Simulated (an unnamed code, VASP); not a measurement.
## Al2SeS (Al2SSe, 1 layer) in two plane-wave programs

Aim: how closely do two programs agree when they are given the same cell, functional and k mesh? Of the first pair: The structure shown is the start of the unnamed-code relaxation below; VASP solves that cell, so the two are compared at the walk's first step.

Method: plane waves, with VASP 6.6.1 beside it; PBE, in the unnamed code.

## (1) Set-up

The cell holds 4 atoms: 1 Se, 2 Al and 1 S. Its edges and angles: a = 3.689 Å, b = 3.689 Å, c = 19.451 Å, α = 90.0°, β = 90.0°, γ = 120.0°. Vacuum lies along c.

As a file:

```cif
data_structure
_symmetry_space_group_name_H-M 'P 1'
_symmetry_Int_Tables_number 1
_cell_length_a 3.6894
_cell_length_b 3.6894
_cell_length_c 19.4509
_cell_angle_alpha 90.000
_cell_angle_beta 90.000
_cell_angle_gamma 120.000
_cell_volume 229.29
loop_
_atom_site_label
_atom_site_type_symbol
_atom_site_fract_x
_atom_site_fract_y
_atom_site_fract_z
_atom_site_occupancy
Se1 Se 0.33333 0.66667 0.38559 1
Al2 Al 0.00000 0.00000 0.44677 1
Al3 Al 0.00000 0.00000 0.57119 1
S4 S 0.33333 0.66667 0.61441 1
```

## (2) the unnamed code: relaxation, PBE

The unnamed code runs on its default PAW (the set named soft_2) files.

The two programs are compared at the cell with which this relaxation starts, whose forces are those of its first step.

input.yaml

```yaml
crystal:
  lattice:
    - [3.6894, 0.0, 0.0]
    - [-1.8447, 3.1951141247, 0.0]
    - [0.0, 0.0, 19.4508750197]
  atoms:
    - { symbol: Se, position: [0.3333333333, 0.6666666667, 0.3855867663] }
    - { symbol: Al, position: [0.0, 0.0, 0.4467724923] }
    - { symbol: Al, position: [0.0, 0.0, 0.5711884889] }
    - { symbol: S, position: [0.3333333333, 0.6666666667, 0.6144132337] }
kpoints:
  mp_grid: { grid: [12, 12, 1] }
hamiltonian:
  xc: pbe
scf:
  occupations: { method: fermi_dirac, width: 0.05 }
  convergence: { dr2_threshold: 1.0e-08 }
efield:
  axis: 3
  dipole_correction: true
  ramp_position: 0.97
  ramp_width: 0.04
relax:
  f_tol: 0.01
  cell: { fix: [c, alpha, beta] }
output:
  write_potential: true
  write_density: true
  volumetric_format: npy
```

Started as:

```console
> dft run input.yaml --threads 2 --pin off --max-ram 4096MiB --backend cpu --events-out ev --progress --plain --runs-dir out
```

Numbers of over 12 decimals in the logs are rounded to 6 here.

What it wrote:

```text
Warning: relax.cell: scf.convergence.dr2_threshold = 1e-8 eV is looser than the 4e-10 eV advised for a relaxation that steers and ends on the stress (1e-10 eV for each atom of the cell: 4). What an SCF threshold leaves in a stress goes as its square root, and in the free energy as the threshold itself, and one threshold admits the most on a small cell: [figures from the program's tests cut] Set scf.convergence.dr2_threshold to 4e-10 eV or tighter. The threshold is an SCF's pass mark: one that does not reach it within its budget of iterations ends unconverged, or closes short of it on a stop that the run arms, and scf.convergence.dr2_threshold's page says what that costs each kind of run
Engine: dft, aarch64-unknown-linux-gnu
Pseudopotentials: kind: paw
Pseudopotential: Se, paw, valence charge 16, recommended cutoff 420 eV (normal), Se.paw
Pseudopotential: Al, paw, valence charge 3, recommended cutoff 420 eV (normal), Al.paw
Pseudopotential: S, paw, valence charge 6, recommended cutoff 420 eV (normal), S.paw
Functional definition: PBE
  parameter kappa = 0.804
  parameter beta = 0.066725
  exchange = pbe_x(kappa = kappa, mu = beta*pi^2/3)
  correlation = pbe_c(beta = beta)
Crystal: 4 atoms, lattice volume = 229.288 Å³
Basis set: ecut = 420 eV, 4469 PW (Γ), exchange–correlation on 50×50×270 points (8 copies of the dense FFT grid, shifted against one another)
Bands: 18, of which v1, the nominal top of the filled ones, is band 14 counted from 1 (13 counted from 0)
Symmetry: 6 space group operations
Space group: P3m1 (ITA 156), of the structure as read, at distance tolerance 6.1e-5 Å
k-points: 19 of 144 (time reversal used)
Non-local potential: Se, projectors of the file, l = 0: 2, l = 1: 2, l = 2: 3, l = 3: 1
Non-local potential: Al, projectors of the file, l = 0: 2, l = 1: 2, l = 2: 1
Non-local potential: S, projectors of the file, l = 0: 2, l = 1: 2, l = 2: 2
PAW form: soft (Blöchl's): semilocal exchange-correlation on the pseudo side does not see the compensation charge
PAW one-centre angular grid: Se, 590 points (default); XC on 64 Gauss nodes
PAW one-centre angular grid: Al, 110 points (default); XC on 64 Gauss nodes
PAW one-centre angular grid: S, 110 points (default); XC on 64 Gauss nodes
Initial density: superposition of atomic densities (neutral atoms: chi_scale 0, normalization atom), corrected by the library's trained network
Initial wavefunctions: pseudopotential atomic-orbital guess
Functional: x = pbe(κ = 0.804, μ = 0.219515), c = pbe(β = 0.066725)
SCF iter   1: F=—  HF=-7449.074946 eV  |F-HF|=—  |Δ(HF+E_count)|=         —  Δρ=1.56e-3  dr2=1.47e-2  ethr=1.77e-3  p=0.034 e·Å  D=2.69e-2 V/Å  ΔV_dip=-0.52 eV  dr2_dipole=3.12e-6  V_vac-E_F(+/−)=4.62/5.15 eV  ⟨swp⟩=8.7  Hψ=2292  notcnv=0
efield: sawtooth ramp at fractional position 0.9700 (set: `efield.ramp_position`, or a place that a band, a saddle search or an elastic batch's reference lends), width 0.0400; the density the first Hamiltonian is built on has a dipole p = 0.034 e·Å; the dipole correction subtracts the counter field D = 2.69e-2 V/Å, which shifts the + side's vacuum level by -0.52 eV against the − side's; the planar-averaged density in the ramp window peaks in size at 2.6e-5 e/Å³
preconditioner: auto → none  [insulator: Δε(μ)=1.632 eV  Ē_g=9.250 eV  σ=0.050 eV  W_gap=1.00  n_scr=10 (ndim 8)  ℏωp=10.4 eV  f_vac=0.580  D(μ)=0.00/eV (n_scr^D=0)  ε∞_Penn≈2.3]
SCF iter   2: F=—  HF=-7449.076074 eV  |F-HF|=—  |Δ(HF+E_count)|=   1.13e-3  Δρ=9.03e-4  dr2=1.00e-2  ethr=5.24e-5  p=0.035 e·Å  D=2.80e-2 V/Å  ΔV_dip=-0.54 eV  dr2_dipole=9.07e-6  V_vac-E_F(+/−)=4.50/5.04 eV  ⟨swp⟩=2.8  Hψ=712  notcnv=0
SCF iter   3: F=—  HF=-7449.074381 eV  |F-HF|=—  |Δ(HF+E_count)|=   1.69e-3  Δρ=4.39e-4  dr2=9.35e-4  ethr=3.58e-5  p=0.037 e·Å  D=2.88e-2 V/Å  ΔV_dip=-0.56 eV  dr2_dipole=1.24e-4  V_vac-E_F(+/−)=4.58/5.14 eV  ⟨swp⟩=2.1  Hψ=514  notcnv=0
SCF iter   4: F=—  HF=-7449.074810 eV  |F-HF|=—  |Δ(HF+E_count)|=   4.29e-4  Δρ=2.64e-4  dr2=6.72e-4  ethr=3.34e-6  p=0.029 e·Å  D=2.32e-2 V/Å  ΔV_dip=-0.45 eV  dr2_dipole=2.27e-4  V_vac-E_F(+/−)=4.62/5.07 eV  ⟨swp⟩=2.0  Hψ=428  notcnv=0
SCF iter   5: F=—  HF=-7449.074848 eV  |F-HF|=—  |Δ(HF+E_count)|=   3.77e-5  Δρ=1.36e-4  dr2=3.72e-5  ethr=2.40e-6  p=0.033 e·Å  D=2.62e-2 V/Å  ΔV_dip=-0.51 eV  dr2_dipole=4.17e-6  V_vac-E_F(+/−)=4.59/5.10 eV  ⟨swp⟩=1.9  Hψ=411  notcnv=0
SCF iter   6: F=—  HF=-7449.074934 eV  |F-HF|=—  |Δ(HF+E_count)|=   8.60e-5  Δρ=3.83e-5  dr2=2.91e-6  ethr=1.33e-7  p=0.032 e·Å  D=2.53e-2 V/Å  ΔV_dip=-0.49 eV  dr2_dipole=2.19e-7  V_vac-E_F(+/−)=4.60/5.09 eV  ⟨swp⟩=2.2  Hψ=491  notcnv=0
[...]
relax step   3: F+E_penalty+E_count = -7449.29794458 eV  Δ(F+E_penalty+E_count) = -5.424e-3 eV  max|allowed force component| = 4.286e-2 eV/Å  Δτ_max = 0.0303 Å  P = +0.058 GPa  Ω = 227.476 Å³  energy of the carried Pulay correction = +1.053e-4 eV  fix = [c, alpha, beta]  reactions: c +0.069 GPa  (7 SCF iters, accepted)
[...]
relax step   4: F+E_penalty+E_count = -7449.29809773 eV  Δ(F+E_penalty+E_count) = -1.532e-4 eV  max|allowed force component| = 6.347e-3 eV/Å  Δτ_max = 0.0030 Å  P = +0.010 GPa  Ω = 227.845 Å³  energy of the carried Pulay correction = +8.379e-5 eV  fix = [c, alpha, beta]  reactions: c +0.013 GPa  (6 SCF iters, accepted)
[...]
relax step   5: F+E_penalty+E_count = -7449.29802047 eV  Δ(F+E_penalty+E_count) = +7.726e-5 eV  max|allowed force component| = 6.385e-3 eV/Å  Δτ_max = 0.0000 Å  P = +0.010 GPa  Ω = 227.845 Å³  fix = [c, alpha, beta]  reactions: c +0.013 GPa  stress off target by 7.67e-3 GPa on what of the cell is left free  SCF on the basis re-selected at this cell (its energy is not comparable with the rows above)  (4 SCF iters)
basis re-selected at this cell: Δ(F+E_penalty+E_count) = +7.726e-5 eV, ΔP = -0.001 GPa vs the last step (what re-selecting the basis moved, of the pressure what is left beyond the Pulay correction that the steps carried, after the strain that the cell walked since its last selection, with what the two solves' SCF thresholds leave and, on support functions, any second-order correction that the steps lacked; it is no m [...]
SCF converged after 4 iterations
Free energy (F): -7449.298020 eV
Harris-Foulkes:  -7449.298020 eV  (|F-HF|=1.19e-9)
Internal energy: -7449.298020 eV  (E = F + TS)
E sigma→0 (E₀):  -7449.298020 eV
Fermi energy:    -0.559035 eV
Dipole field:    D = -0.003742 V/Å  (p = -0.004712 e·Å, saw-weighted, corrected)
Work function:   Φ+ = 4.9780 eV   Φ− = 4.9052 eV
Levels:          The Fermi level and band energies are counted from a zero that moves with the ramp; work functions are not
--- Per-component energies (eV) ---
  E_band       = -598.367816
  E_kinetic    = 270.104374
  E_local      = -11105.730757  (includes V_loc(G=0)·N_el)
  E_nonlocal   = -546.987530
  E_hartree    = 5409.754571
  E_xc         = -280.123970
  E_vxc        = -242.542455  (∫ρ·V_xc dr)
  E_paw        = -3445.961431  (= ΣΔE_a)
  E_vpaw       = 207.343400  (= ΣTr[D̂ρ^β])
  E_aug_tail   = -0.000590  (compensation charges beyond the density's cutoff)
  E_efield     = 0.000009  (sawtooth field / dipole correction)
  E_vefield    = -0.063473  (∫n·V_field dr)
  E_ewald      = 2249.647304
  E_smearing   = -0.000000  (= −TS)
  E_closure    = -0.000000  (closes the sum)
  Σ components = -7449.298020   (vs F -7449.298020, Δ=0.00e0)
--- Forces (eV/Å), atoms counted from 1 ---
  atom   1  Se     0.00000000    -0.00000000    -0.00638468
  atom   2  Al     0.00000000     0.00000000     0.00159476
  atom   3  Al    -0.00000000     0.00000000     0.00571033
  atom   4  S      0.00000000    -0.00000000    -0.00092038
  max |Σ_I F_I| component: 1.93e-8 eV/Å
--- Stress (GPa, compression-positive) ---
        0.007673      -0.000000      -0.000000
       -0.000000       0.007673      -0.000000
       -0.000000      -0.000000       0.013496
  P = ⅓ Tr σ = 0.0096 GPa (0.096 kbar)
--- Band table (eV; the first three rows and the last of 19) ---
  k-point 0: bands = [... 10 lower, -3.1693, -1.9732, -1.9732, -1.8178, 1.3686, 2.3158, 3.6398, 3.6398]
  k-point 1: bands = [... 10 lower, -3.2487, -2.5088, -2.0802, -1.7270, 1.7404, 2.7020, 3.3210, 3.7829]
  k-point 2: bands = [... 10 lower, -3.4874, -3.4502, -2.3451, -1.6458, 2.1478, 2.4962, 3.6838, 3.8751]
  k-point 18: bands = [... 10 lower, -5.2516, -3.8308, -3.1359, -2.4342, 0.5159, 2.7553, 2.8646, 3.7755]
--- Relaxed structure (4 steps of the walk, 4 accepted, 1 SCFs on fresh bases) ---
  F+E_penalty+E_count = -7449.29802047 eV   max|allowed force component| = 6.385e-3 eV/Å   (the final SCF, on the basis selected at the relaxed cell)
  cell:  # Å, volume = 227.8448 Å³
    - [3.677771, 0.0, 0]
    - [-1.838885, 3.185043, 0]
    - [0, 0, 19.4508750197]
  atoms:
    - { symbol: Se, position: [0.333333, 0.666667, 0.378143] }
    - { symbol: Al, position: [-4.374606774078168e-18, -3.700743415524894e-17, 0.440300] }
    - { symbol: Al, position: [1.5701901430077307e-18, -3.700743415524894e-17, 0.573512] }
    - { symbol: S, position: [0.333333, 0.666667, 0.626006] }
```

Elapsed: 31 s, on 2 threads of Arm Neoverse N1, shared host; peak memory 0.46 GiB.

In the SCF lines HF is the Harris–Foulkes energy and dr2 the Hartree energy of the density residual, in eV; the loop may stop once dr2 is under the threshold and the program's other checks hold. Hψ counts applications of the Hamiltonian.

## (3) VASP: single point, PBE, start cell, pair 1

The same cell, functional, mesh and smearing now go to VASP, with its own data sets.

Lines of VASP's logs that name or quote its potential files are left out.

INCAR

```
SYSTEM = Al2SeS
PREC = Accurate
ENCUT = 400
EDIFF = 1E-06
NELM = 120
ISMEAR = -1
SIGMA = 0.05
LREAL = .FALSE.
ALGO = Normal
GGA = PE
NBANDS = 15
LORBIT = 11
LWAVE = .FALSE.
LCHARG = .FALSE.
ISIF = 2
LDIPOL = .TRUE.
IDIPOL = 3
DIPOL = 0.5 0.5 0.505
LVHAR = .TRUE.
LASPH = .TRUE.
GGA_COMPAT = .FALSE.
EFERMI = MIDGAP
NELMDL = -8
```

POSCAR

```
Al2SeS
1.0
    3.6894000000      0.0000000000      0.0000000000
   -1.8447000000      3.1951140000      0.0000000000
    0.0000000000      0.0000000000     19.4508750000
Se Al S
1 2 1
Direct
    0.3333333333      0.6666666667      0.3855867667
    0.0000000000      0.0000000000      0.4467724974
    0.0000000000      0.0000000000      0.5711884941
    0.3333333333      0.6666666667      0.6144132333
```

KPOINTS

```
Automatic mesh
0
Gamma
12 12 1
0 0 0
```

Potentials, in the order of the species: Se, Al and S (PBE family, release 64).

Started as:

```console
> mpirun -np 1 vasp_std
```

What it wrote:

```text
[banner, memory and clock lines left out]
running    1 mpi-ranks, on    1 nodes
 distrk:  each k-point on    1 cores,    1 groups
 distr:  one band on    1 cores,    1 groups

 POSCAR found type information on POSCAR SeAlS
 POSCAR found :  3 types and       4 ions
 LDA part: xc-table for (Slater+PW92), standard interpolation
 POSCAR, INCAR and KPOINTS ok, starting setup
 FFT: planning ... GRIDC
 FFT: planning ... GRID_SOFT
 FFT: planning ... GRID
 WAVECAR not read
 entering main loop
       N       E                     dE             d eps       ncg     rms          rms(c)
DAV:   1     0.980907172294E+02    0.98091E+02   -0.51333E+03   570   0.701E+02
DAV:   2    -0.624759007139E+01   -0.10434E+03   -0.98650E+02   836   0.144E+02
DAV:   3    -0.182116585029E+02   -0.11964E+02   -0.11855E+02   766   0.560E+01
DAV:   4    -0.185412692187E+02   -0.32961E+00   -0.32922E+00   773   0.114E+01
DAV:   5    -0.185507851154E+02   -0.95159E-02   -0.95150E-02   835   0.194E+00
DAV:   6    -0.185511596652E+02   -0.37455E-03   -0.37455E-03   853   0.362E-01
DAV:   7    -0.185511719385E+02   -0.12273E-04   -0.12273E-04   860   0.547E-02
DAV:   8    -0.185511722551E+02   -0.31662E-06   -0.31666E-06   677   0.717E-03    0.740E+00
DAV:   9    -0.181436128663E+02    0.40756E+00   -0.58273E-01   759   0.357E+00    0.474E+00
DAV:  10    -0.180462673149E+02    0.97346E-01   -0.49903E-01   801   0.350E+00    0.135E+00
DAV:  11    -0.180431731535E+02    0.30942E-02   -0.44971E-02   794   0.125E+00    0.369E-01
DAV:  12    -0.180421494605E+02    0.10237E-02   -0.61563E-03   724   0.460E-01    0.157E-01
DAV:  13    -0.180420960047E+02    0.53456E-04   -0.10848E-03   780   0.177E-01    0.785E-02
DAV:  14    -0.180420147697E+02    0.81235E-04   -0.23449E-04   808   0.879E-02    0.490E-02
[...]
DAV:  18    -0.180422555824E+02   -0.42990E-04   -0.13808E-05   689   0.158E-02    0.114E-02
DAV:  19    -0.180422668350E+02   -0.11253E-04   -0.24044E-06   754   0.800E-03    0.489E-03
DAV:  20    -0.180422897534E+02   -0.22918E-04   -0.30575E-06   778   0.656E-03    0.403E-03
DAV:  21    -0.180423080004E+02   -0.18247E-04   -0.70413E-07   621   0.357E-03    0.235E-03
DAV:  22    -0.180423300304E+02   -0.22030E-04   -0.85407E-07   552   0.300E-03    0.187E-03
DAV:  23    -0.180423344584E+02   -0.44280E-05   -0.12826E-07   607   0.126E-03    0.880E-04
DAV:  24    -0.180423391209E+02   -0.46626E-05   -0.31756E-07   523   0.160E-03    0.409E-04
DAV:  25    -0.180423396326E+02   -0.51165E-06   -0.29256E-08   593   0.706E-04
   1 F= -.18042340E+02 E0= -.18042340E+02  d E =-.204857E-07
```

[end of part 1 of 2]

[Lines on the potential files, build, host, timing and source positions are cut from VASP's logs without a mark.]

[Logs are printed without paths, hosts, clocks, repeated set-up lines and the standing remarks that a program may print on its own settings, such as how far it seeks lower states.]

[Hosts, paths, dates, database ids (printed as entryN), source tags and the programs' standing remarks are cut or masked in the printed files.]

[VASP runs that did not converge can be left out without a line of their own.]
